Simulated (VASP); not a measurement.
Given:

```
Y
1.0
    1.54779    -2.68086     0.00000
    1.54779     2.68086     0.00000
    0.00000     0.00000     5.02912
Y
2
Cartesian
  1.54779   0.89362   1.25728
  1.54779  -0.89362   3.77184
```

Calculation: PBEsol GGA, VASP's PBE PAW potentials (set 64) (plane waves; VASP). Settings: 500 eV cut-off, 14×14×7 Γ-centred mesh, first-order Methfessel-Paxton smearing of 0.10 eV, potentials Y_sv.

Energy and stress use the plane-wave basis of the starting cell.

Problem. The ions, cell shape and volume at an external pressure of 45.0 GPa are relaxed. Which structure does the run end with?

Solution. 
```
Y
1.0
    1.48685    -2.57532     0.00000
    1.48685     2.57532     0.00000
    0.00000     0.00000     4.88317
Y
2
Direct
  0.33333   0.66667   0.25000
  0.66667   0.33333   0.75000
```
Space group P6_3/mmc (194), at a tolerance of 0.03 Å.

Problem. How do energy and volume change from the first to the last step?

Solution. The energy (σ→0) changes by +501.2 meV/atom and the volume by -10.4 %, in 8 ionic steps.

The crystal is elemental Y held in the hcp structure, its phase at ambient pressure; at 45 GPa real yttrium has already changed to other stackings of close-packed layers. This run relaxes it under an external pressure of 45 GPa. Symmetry was kept, so distortions that lower it aren't found.
